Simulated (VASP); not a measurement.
# O on Ag(111): which site?, part 6 of 7

Aim: adsorption energies of O on the high-symmetry sites of Ag(111), at a coverage of 1/4.

VASP 6.6.1, plane waves and PAW; the level of theory is named at each step.

So far. Step 8 (Potential and states with the adsorbate, site bridge …): The vacuum level lies 5.62 eV above the Fermi level at the upper face; the two faces differ by 1.12 eV, the step that the slab's dipole of 0.185 e·Å makes.

## 9. Relaxing the adsorbate, site fcc, largest residual force so far 0.071

Level of this step: PBE; plane waves and PAW (Ag, O) (VASP).

Contents of INCAR:

```
SYSTEM = Ag12O
PREC = Normal
ENCUT = 440
EDIFF = 1E-05
NELM = 120
ISMEAR = 1
SIGMA = 0.15
LREAL = Auto
ALGO = Fast
GGA = PE
NBANDS = 85
LASPH = .TRUE.
LORBIT = 11
LWAVE = .FALSE.
LCHARG = .FALSE.
KPAR = 4
IBRION = 2
NSW = 50
ISIF = 2
EDIFFG = -0.03
POTIM = 0.4
MAXMIX = 40
IDIPOL = 3
LDIPOL = .TRUE.
DIPOL = 0.5 0.5 0.512
```

Contents of POSCAR:

```
Ag12O
1.0
    5.8624623566      0.0000000000      0.0000000000
    2.9312311783      5.0770413295      0.0000000000
    0.0000000000      0.0000000000     19.7866804700
Ag O
12 1
Selective dynamics
Direct
    0.1666666700      0.1666666700      0.3790428600  F F F
    0.6666666700      0.1666666700      0.3790428600  F F F
    0.1666666700      0.6666666700      0.3790428600  F F F
    0.6666666700      0.6666666700      0.3790428600  F F F
    0.8333333300      0.3333333300      0.4985386100  T T T
    0.3333333300      0.3333333300      0.4985386100  T T T
    0.8333333300      0.8333333300      0.4985386100  T T T
    0.3333333300      0.8333333300      0.4985386100  T T T
    0.0000000000      0.0000000000      0.6181420100  T T T
    0.5000000000      0.0000000000      0.6181420100  T T T
    0.0000000000      0.5000000000      0.6181420100  T T T
    0.5000000000      0.5000000000      0.6181420100  T T T
    0.1666666700      0.1666666700      0.6762619200  T T T
```

Contents of KPOINTS:

```
Automatic mesh
0
Gamma
6 6 1
0 0 0
```

The projector-augmented-wave data sets are Ag and O (PBE family, release 64).

Started as:

```console
> mpirun -np 4 vasp_std
```

Log:

```text
[... set-up lines as in an earlier step ...]
 entering main loop
       N       E                     dE             d eps       ncg     rms          rms(c)
DAV:   1     0.822092425995E+03    0.82209E+03   -0.58321E+04  1206   0.123E+03
DAV:   2     0.455551593029E+01   -0.81754E+03   -0.77770E+03  1318   0.284E+02
DAV:   3    -0.393648306447E+02   -0.43920E+02   -0.42798E+02  1338   0.599E+01
DAV:   4    -0.403802319236E+02   -0.10154E+01   -0.10127E+01  1292   0.921E+00
[...]
RMM:  20    -0.349812226863E+02   -0.43243E-04   -0.68415E-06   675   0.511E-03    0.164E-03
RMM:  21    -0.349812395784E+02   -0.16892E-04   -0.11312E-06   299   0.242E-03    0.873E-04
RMM:  22    -0.349812452033E+02   -0.56249E-05   -0.37844E-07   241   0.223E-03
   1 F= -.34981245E+02 E0= -.34982504E+02  d E =-.349812E+02
[... from here on, the cycles between the ionic steps are left out ...]
   2 F= -.35148528E+02 E0= -.35149509E+02  d E =-.167283E+00
   3 F= -.35149656E+02 E0= -.35150612E+02  d E =-.168411E+00
   4 F= -.35149596E+02 E0= -.35150558E+02  d E =-.168351E+00
   5 F= -.35155379E+02 E0= -.35156280E+02  d E =-.578260E-02
   6 F= -.35159850E+02 E0= -.35160670E+02  d E =-.102537E-01
   7 F= -.35165525E+02 E0= -.35166211E+02  d E =-.159289E-01
   8 F= -.35164934E+02 E0= -.35165386E+02  d E =-.153380E-01
   9 F= -.35167289E+02 E0= -.35167881E+02  d E =-.176927E-01
  10 F= -.35167284E+02 E0= -.35167839E+02  d E =-.176883E-01
  11 F= -.35167342E+02 E0= -.35167917E+02  d E =-.177456E-01
  12 F= -.35170137E+02 E0= -.35170774E+02  d E =-.279560E-02
  13 F= -.35172153E+02 E0= -.35172863E+02  d E =-.481099E-02
  14 F= -.35173718E+02 E0= -.35174503E+02  d E =-.156500E-02
  15 F= -.35174139E+02 E0= -.35174972E+02  d E =-.198638E-02
  16 F= -.35174131E+02 E0= -.35174956E+02  d E =-.197860E-02
  17 F= -.35174143E+02 E0= -.35174971E+02  d E =-.199032E-02
  18 F= -.35174494E+02 E0= -.35175370E+02  d E =-.350523E-03
 trial-energy change:   -0.000351  1 .order   -0.000380   -0.000444   -0.000316
 step:   5.2163(harm=  5.2163)  dis= 0.01531  next Energy=   -35.174916 (dE=-0.773E-03)
 reached required accuracy - stopping structural energy minimisation
```

Elapsed: 13 min, on 4 MPI ranks of AMD EPYC 7R43, shared host; peak memory 1.8 GiB.

Parts of OUTCAR (step 9):

```text
  Total       -0.6998001     -0.6998001      0.3801696      0.0000000      0.0000000      0.0000000
  in kB       -1.9037981     -1.9037981      1.0342469      0.0000000      0.0000000      0.0000000
  external PRESSURE =      -0.9244497 kB  Pullay stress =       0.0000000 kB

 POSITION                                       TOTAL-FORCE (eV/Angst)
 -----------------------------------------------------------------------------------
      1.46562      0.84617      7.50000         0.000000     -0.000000      0.060686
      4.39685      0.84617      7.50000         0.000000     -0.011748     -0.053386
      2.93123      3.38469      7.50000        -0.010174      0.005874     -0.053386
      5.86246      3.38469      7.50000         0.010174      0.005874     -0.053386
      5.87091      1.68747      9.85556        -0.003861      0.002229     -0.007976
      2.92279      1.68747      9.85556         0.003861      0.002229     -0.007976
      7.32808      4.23087      9.90984         0.000000     -0.000000      0.022110
      4.39685      4.24062      9.85556         0.000000     -0.004459     -0.007976
      8.72654      5.03827     12.27427         0.014545      0.008397      0.019535
      5.92961      5.03827     12.27427        -0.014545      0.008397      0.019535
      7.32808      2.61606     12.27427         0.000000     -0.016795      0.019535
      4.39685      2.53852     12.14300         0.000000     -0.000000      0.024779
      1.46562      0.84617     13.44508         0.000000     -0.000000      0.017906
 -----------------------------------------------------------------------------------
    total drift:                                0.000137      0.000079     -0.026410

  FREE ENERGIE OF THE ION-ELECTRON SYSTEM (eV)
  ---------------------------------------------------
  free  energy   TOTEN  =       -35.1744935639 eV

  energy  without entropy=      -35.1771241925  energy(sigma->0) =      -35.17537044

[... 3 parts as in an earlier step ...]

[... 1 further part left out ...]
[key lines of the parts left out:]
E-fermi :  -0.2149
```

Relaxation path:

| step | energy less that of the first step (eV) | largest force (eV/Å) |
| --- | --- | --- |
| 1 | 0.0000 | 1.4358 |
| 2 | -0.1673 | 0.2290 |
| 3 | -0.1684 | 0.1875 |
| 4 | -0.1684 | 0.1988 |
| 5 | -0.1741 | 0.1391 |
| 6 | -0.1786 | 0.1059 |
| 7 | -0.1843 | 0.1124 |
| 8 | -0.1837 | 0.1317 |
| 9 | -0.1860 | 0.1176 |
| 10 | -0.1860 | 0.1020 |
| 11 | -0.1861 | 0.1244 |
| 12 | -0.1889 | 0.1187 |
| 13 | -0.1909 | 0.1856 |
| 14 | -0.1925 | 0.0785 |
| 15 | -0.1929 | 0.0486 |
| 16 | -0.1929 | 0.0423 |
| 17 | -0.1929 | 0.0459 |
| 18 | -0.1932 | 0.0258 |

The atoms that moved most (Å):

| atom | dx | dy | dz | length |
| --- | --- | --- | --- | --- |
| Ag9 | -0.067 | -0.039 | 0.043 | 0.089 |
| Ag10 | 0.067 | -0.039 | 0.043 | 0.089 |
| Ag11 | 0.000 | 0.078 | 0.043 | 0.089 |
| Ag12 | 0.000 | 0.000 | -0.088 | 0.088 |
| O13 | 0.000 | 0.000 | 0.064 | 0.064 |
| Ag7 | 0.000 | 0.000 | 0.045 | 0.045 |
| Ag6 | -0.008 | -0.005 | -0.009 | 0.013 |
| Ag5 | 0.008 | -0.005 | -0.009 | 0.013 |

The relaxed structure:

```
Ag O
1.0
     5.86246    0.00000    0.00000
     2.93123    5.07704    0.00000
     0.00000    0.00000   19.78668
Ag O
12 1
Direct
  0.16667 0.16667 0.37904
  0.66667 0.16667 0.37904
  0.16667 0.66667 0.37904
  0.66667 0.66667 0.37904
  0.83525 0.33237 0.49809
  0.33237 0.33237 0.49809
  0.83333 0.83333 0.50083
  0.33237 0.83525 0.49809
  0.99236 0.99236 0.62033
  0.51527 0.99236 0.62033
  0.99236 0.51527 0.62033
  0.50000 0.50000 0.61370
  0.16667 0.16667 0.67950
```

The run ended after 18 ionic steps, 0.193 eV below its first step, once the forces on the free atoms met EDIFFG = -0.03.

## 10. Potential and states with the adsorbate, site fcc, largest residual force so far 0.071

Contents of INCAR:

```
SYSTEM = Ag12O
PREC = Normal
ENCUT = 440
EDIFF = 1E-06
NELM = 120
ISMEAR = 1
SIGMA = 0.15
LREAL = Auto
ALGO = Fast
GGA = PE
NBANDS = 85
LASPH = .TRUE.
LORBIT = 11
LWAVE = .FALSE.
LCHARG = .FALSE.
KPAR = 4
IDIPOL = 3
LDIPOL = .TRUE.
DIPOL = 0.5 0.5 0.513
LVHAR = .TRUE.
LVACPOTAV = .TRUE.
NEDOS = 1500
```

Contents of POSCAR:

```
Ag12O
1.0
    5.8624623566      0.0000000000      0.0000000000
    2.9312311783      5.0770413295      0.0000000000
    0.0000000000      0.0000000000     19.7866804700
Ag O
12 1
Selective dynamics
Direct
    0.1666666700      0.1666666700      0.3790428600  F F F
    0.6666666700      0.1666666700      0.3790428600  F F F
    0.1666666700      0.6666666700      0.3790428600  F F F
    0.6666666700      0.6666666700      0.3790428600  F F F
    0.8352535685      0.3323732108      0.4980908560  T T T
    0.3323732108      0.3323732108      0.4980908560  T T T
    0.8333333300      0.8333333300      0.5008337059  T T T
    0.3323732108      0.8352535685      0.4980908560  T T T
    0.9923635646      0.9923635646      0.6203299462  T T T
    0.5152728708      0.9923635646      0.6203299462  T T T
    0.9923635646      0.5152728708      0.6203299462  T T T
    0.5000000000      0.5000000000      0.6136957375  T T T
    0.1666666700      0.1666666700      0.6795014561  T T T
```

KPOINTS is that of step 9.

Started as:

```console
> mpirun -np 4 vasp_std
```

Log:

```text
[... set-up lines as in an earlier step ...]
 entering main loop
       N       E                     dE             d eps       ncg     rms          rms(c)
DAV:   1     0.821547644043E+03    0.82155E+03   -0.58296E+04  1206   0.123E+03
DAV:   2     0.461095765592E+01   -0.81694E+03   -0.77598E+03  1325   0.284E+02
DAV:   3    -0.397702262442E+02   -0.44381E+02   -0.43301E+02  1359   0.603E+01
DAV:   4    -0.407500134672E+02   -0.97979E+00   -0.97796E+00  1311   0.920E+00
[...]
RMM:  22    -0.351745178011E+02   -0.93239E-05   -0.64013E-07   813   0.150E-03    0.115E-03
RMM:  23    -0.351745196097E+02   -0.18086E-05   -0.14185E-07   462   0.870E-04    0.779E-04
RMM:  24    -0.351745202023E+02   -0.59258E-06   -0.47480E-08   381   0.766E-04
 [... a notice as in an earlier step ...]

   1 F= -.35174520E+02 E0= -.35175396E+02  d E =0.262710E-02
```

It took 98 s on 4 MPI ranks; peak memory 1.5 GiB.

From OUTCAR (step 10):

```text
  Total       -0.6846487     -0.6846487      0.4026453      0.0000000      0.0000000      0.0000000
  in kB       -1.8625789     -1.8625789      1.0953918      0.0000000      0.0000000      0.0000000
  external PRESSURE =      -0.8765886 kB  Pullay stress =       0.0000000 kB

 POSITION                                       TOTAL-FORCE (eV/Angst)
 -----------------------------------------------------------------------------------
      1.46562      0.84617      7.50000        -0.000000     -0.000000      0.060035
      4.39685      0.84617      7.50000        -0.000000     -0.011683     -0.054116
      2.93123      3.38469      7.50000        -0.010117      0.005841     -0.054116
      5.86246      3.38469      7.50000         0.010117      0.005841     -0.054116
      5.87091      1.68747      9.85556        -0.003194      0.001844     -0.008533
      2.92279      1.68747      9.85556         0.003194      0.001844     -0.008533
      7.32808      4.23087      9.90984        -0.000000      0.000000      0.024994
      4.39685      4.24062      9.85556        -0.000000     -0.003688     -0.008533
      8.72654      5.03827     12.27427         0.016779      0.009687      0.021990
      5.92961      5.03827     12.27427        -0.016779      0.009687      0.021990
      7.32808      2.61606     12.27427        -0.000000     -0.019375      0.021990
      4.39685      2.53852     12.14300        -0.000000     -0.000000      0.020780
      1.46562      0.84617     13.44508        -0.000000      0.000000      0.016170
 -----------------------------------------------------------------------------------
    total drift:                                0.000137      0.000079     -0.018635

  FREE ENERGIE OF THE ION-ELECTRON SYSTEM (eV)
  ---------------------------------------------------
  free  energy   TOTEN  =       -35.1745202023 eV

  energy  without entropy=      -35.1771472973  energy(sigma->0) =      -35.17539590

[... 2 parts as in an earlier step ...]

[... 1 further part left out ...]
[key lines of the parts left out:]
E-fermi :  -0.2146
```

Zero at the Fermi level. Table of planar average of the electrostatic potential by height:

| height (Å) | planar average of the electrostatic potential (eV) |
| --- | --- |
| 0 | 5.44 |
| 1 | 4.50 |
| 2 | 4.50 |
| 3 | 4.49 |
| 4 | 4.49 |
| 5 | 4.41 |
| 6 | 3.53 |
| 7 | -10.2 |
| 8 | -10.2 |
| 9 | -1.59 |
| 10 | -17.0 |
| 11 | 0.982 |
| 12 | -15.5 |
| 13 | -4.35 |
| 14 | 4.29 |
| 15 | 5.55 |
| 16 | 5.59 |
| 17 | 5.59 |
| 18 | 5.59 |
| 19 | 5.59 |

The map of layer states is cut here 0.5 eV above the Fermi level, so it leaves out the states above that.

At the end the adsorbate's closest contact with the slab is O-Ag at 2.12 Å, 1.77 Å to the side of the slab's atom, and its lowest atom lies 1.17 Å above the highest atom of the slab.

The vacuum level lies 5.59 eV above the Fermi level at the upper face; the two faces differ by 1.10 eV, the step that the slab's dipole of 0.181 e·Å makes.

VASP counts the dipole in electrons times Å, so a positive number points the physical dipole along −c.

The program found no field-free point at its default tolerance, but its printed level agrees with the flat part of the planar average.

On this mesh the fine structure of the density of states is sampling noise, and high empty states may be cut by the number of bands.

## 11. Relaxing the adsorbate, site hcp, largest residual force so far 0.071

Contents of INCAR:

```
SYSTEM = Ag12O
PREC = Normal
ENCUT = 440
EDIFF = 1E-05
NELM = 120
ISMEAR = 1
SIGMA = 0.15
LREAL = Auto
ALGO = Fast
GGA = PE
NBANDS = 85
LASPH = .TRUE.
LORBIT = 11
LWAVE = .FALSE.
LCHARG = .FALSE.
KPAR = 4
IBRION = 2
NSW = 50
ISIF = 2
EDIFFG = -0.03
POTIM = 0.4
MAXMIX = 40
IDIPOL = 3
LDIPOL = .TRUE.
DIPOL = 0.5 0.5 0.512
```

Contents of POSCAR:

```
Ag12O
1.0
    5.8624623566      0.0000000000      0.0000000000
    2.9312311783      5.0770413295      0.0000000000
    0.0000000000      0.0000000000     19.7866804700
Ag O
12 1
Selective dynamics
Direct
    0.1666666700      0.1666666700      0.3790428600  F F F
    0.6666666700      0.1666666700      0.3790428600  F F F
    0.1666666700      0.6666666700      0.3790428600  F F F
    0.6666666700      0.6666666700      0.3790428600  F F F
    0.8333333300      0.3333333300      0.4985386100  T T T
    0.3333333300      0.3333333300      0.4985386100  T T T
    0.8333333300      0.8333333300      0.4985386100  T T T
    0.3333333300      0.8333333300      0.4985386100  T T T
    0.0000000000      0.0000000000      0.6181420100  T T T
    0.5000000000      0.0000000000      0.6181420100  T T T
    0.0000000000      0.5000000000      0.6181420100  T T T
    0.5000000000      0.5000000000      0.6181420100  T T T
    0.3333333300      0.3333333300      0.6762619200  T T T
```

KPOINTS is that of step 10.

Started as:

```console
> mpirun -np 4 vasp_std
```

Log:

```text
[... set-up lines as in an earlier step ...]
 entering main loop
       N       E                     dE             d eps       ncg     rms          rms(c)
DAV:   1     0.826168851733E+03    0.82617E+03   -0.58272E+04  1198   0.123E+03
DAV:   2     0.603986815461E+01   -0.82013E+03   -0.77997E+03  1310   0.285E+02
DAV:   3    -0.391977867682E+02   -0.45238E+02   -0.43919E+02  1351   0.605E+01
DAV:   4    -0.403103830555E+02   -0.11126E+01   -0.11088E+01  1292   0.962E+00
[...]
RMM:  20    -0.348668365448E+02   -0.44297E-04   -0.67987E-06   690   0.497E-03    0.203E-03
RMM:  21    -0.348668469840E+02   -0.10439E-04   -0.64353E-07   271   0.215E-03    0.925E-04
RMM:  22    -0.348668537574E+02   -0.67734E-05   -0.57593E-07   268   0.235E-03
   1 F= -.34866854E+02 E0= -.34867067E+02  d E =-.348669E+02
[... from here on, the cycles between the ionic steps are left out ...]
   2 F= -.35037577E+02 E0= -.35037714E+02  d E =-.170723E+00
   3 F= -.35038914E+02 E0= -.35039044E+02  d E =-.172061E+00
   5 F= -.35043288E+02 E0= -.35043434E+02  d E =-.441768E-02
   7 F= -.35050040E+02 E0= -.35050209E+02  d E =-.111692E-01
   9 F= -.35055320E+02 E0= -.35055483E+02  d E =-.528044E-02
  11 F= -.35055980E+02 E0= -.35056131E+02  d E =-.594012E-02
  13 F= -.35057768E+02 E0= -.35057901E+02  d E =-.178757E-02
  15 F= -.35057934E+02 E0= -.35058061E+02  d E =-.195343E-02
  17 F= -.35059494E+02 E0= -.35059658E+02  d E =-.150503E-02
  19 F= -.35059753E+02 E0= -.35059933E+02  d E =-.176367E-02
  21 F= -.35059746E+02 E0= -.35059924E+02  d E =-.175639E-02
  23 F= -.35060105E+02 E0= -.35060312E+02  d E =-.368596E-03
  25 F= -.35060299E+02 E0= -.35060536E+02  d E =-.562425E-03
  26 F= -.35060555E+02 E0= -.35060798E+02  d E =-.255740E-03
 trial-energy change:   -0.000256  1 .order   -0.000163   -0.000252   -0.000074
 step:   1.9814(harm=  2.5604)  dis= 0.00413  next Energy=   -35.060558 (dE=-0.259E-03)
 reached required accuracy - stopping structural energy minimisation
```

Run time: 12 min. Hardware: 4 MPI ranks; peak memory 1.8 GiB; 50 min of CPU time.

OUTCAR, selected parts (step 11):

```text
  Total       -1.4330302     -1.4330302      0.2141336      0.0000000     -0.0000000      0.0000000
  in kB       -3.8985419     -3.8985419      0.5825480      0.0000000     -0.0000000      0.0000000
  external PRESSURE =      -2.4048453 kB  Pullay stress =       0.0000000 kB

 POSITION                                       TOTAL-FORCE (eV/Angst)
 -----------------------------------------------------------------------------------
      1.46562      0.84617      7.50000        -0.057286     -0.033074      0.012896
      4.39685      0.84617      7.50000         0.057286     -0.033074      0.012896
      2.93123      3.38469      7.50000         0.000000      0.066149      0.012896
      5.86246      3.38469      7.50000        -0.000000     -0.000000     -0.107373
      5.86246      1.70104      9.88151        -0.000000     -0.012341      0.009542
      2.93123      1.69235      9.86146        -0.000000     -0.000000      0.004533
      7.32055      4.22652      9.88151         0.010688      0.006171      0.009542
      4.40438      4.22652      9.88151        -0.010688      0.006171      0.009542
      0.00000      0.00000     12.19077        -0.000000     -0.000000      0.019018
      5.86246      5.00880     12.29036        -0.000000      0.012810      0.007489
      7.26898      2.57264     12.29036         0.011094     -0.006405      0.007489
      4.45594      2.57264     12.29036        -0.011094     -0.006405      0.007489
      2.93123      1.69235     13.49818        -0.000000     -0.000000     -0.005960
 -----------------------------------------------------------------------------------
    total drift:                                0.000081      0.000047      0.047796

  FREE ENERGIE OF THE ION-ELECTRON SYSTEM (eV)
  ---------------------------------------------------
  free  energy   TOTEN  =       -35.0605545550 eV

  energy  without entropy=      -35.0612844047  energy(sigma->0) =      -35.06079784

[... 3 parts as in an earlier step ...]

[... 1 further part left out ...]
[key lines of the parts left out:]
E-fermi :  -0.2367
```

The steps of the relaxation (22 of 26):

| step | energy less that of the first step (eV) | largest force (eV/Å) |
| --- | --- | --- |
| 1 | 0.0000 | 1.6310 |
| 2 | -0.1707 | 0.2126 |
| 3 | -0.1721 | 0.1809 |
| 5 | -0.1764 | 0.1350 |
| 6 | -0.1800 | 0.0902 |
| 7 | -0.1832 | 0.0956 |
| 8 | -0.1851 | 0.0643 |
| 9 | -0.1885 | 0.0896 |
| 11 | -0.1891 | 0.1210 |
| 12 | -0.1906 | 0.0644 |
| 13 | -0.1909 | 0.0486 |
| 14 | -0.1912 | 0.0849 |
| 15 | -0.1911 | 0.0665 |
| 16 | -0.1911 | 0.0743 |
| 18 | -0.1928 | 0.0560 |
| 19 | -0.1929 | 0.0705 |
| 20 | -0.1929 | 0.0525 |
| 21 | -0.1929 | 0.0689 |
| 22 | -0.1929 | 0.0548 |
| 24 | -0.1933 | 0.0327 |
| 25 | -0.1934 | 0.0372 |
| 26 | -0.1937 | 0.0190 |

The atoms that moved most (Å):

| atom | dx | dy | dz | length |
| --- | --- | --- | --- | --- |
| O13 | 0.000 | 0.000 | 0.117 | 0.117 |
| Ag12 | 0.059 | 0.034 | 0.059 | 0.090 |
| Ag11 | -0.059 | 0.034 | 0.059 | 0.090 |
| Ag10 | 0.000 | -0.068 | 0.059 | 0.090 |
| Ag9 | 0.000 | 0.000 | -0.040 | 0.040 |
| Ag7 | -0.008 | -0.004 | 0.017 | 0.019 |
| Ag8 | 0.008 | -0.004 | 0.017 | 0.019 |
| Ag5 | 0.000 | 0.009 | 0.017 | 0.019 |

Final coordinates:

```
Ag O
1.0
     5.86246    0.00000    0.00000
     2.93123    5.07704    0.00000
     0.00000    0.00000   19.78668
Ag O
12 1
Cartesian
  1.4656 0.8462 7.5000
  4.3968 0.8462 7.5000
  2.9312 3.3847 7.5000
  5.8625 3.3847 7.5000
  5.8625 1.7010 9.8815
  2.9312 1.6923 9.8615
  7.3205 4.2265 9.8815
  4.4044 4.2265 9.8815
  0.0000 0.0000 12.1908
  2.9312 -0.0682 12.2904
  1.4065 2.5726 12.2904
  4.4559 2.5726 12.2904
  2.9312 1.6923 13.4982
```

The run ended after 26 ionic steps, 0.194 eV below its first step, once the forces on the free atoms met EDIFFG = -0.03.

[end of part 6 of 7]

[Lines on the potential files, build, host, timing and source positions are cut from VASP's logs without a mark.]

[Logs are printed without paths, hosts, clocks, repeated set-up lines and the standing remarks that a program may print on its own settings, such as how far it seeks lower states.]

[Hosts, paths, dates, database ids (printed as entryN), source tags and the programs' standing remarks are cut or masked in the printed files.]

[Runs that stopped without an error message from VASP are left out.]

[In band tables of VASP the shares of atoms and orbitals are scaled to a sum of 1 inside the atoms' spheres.]
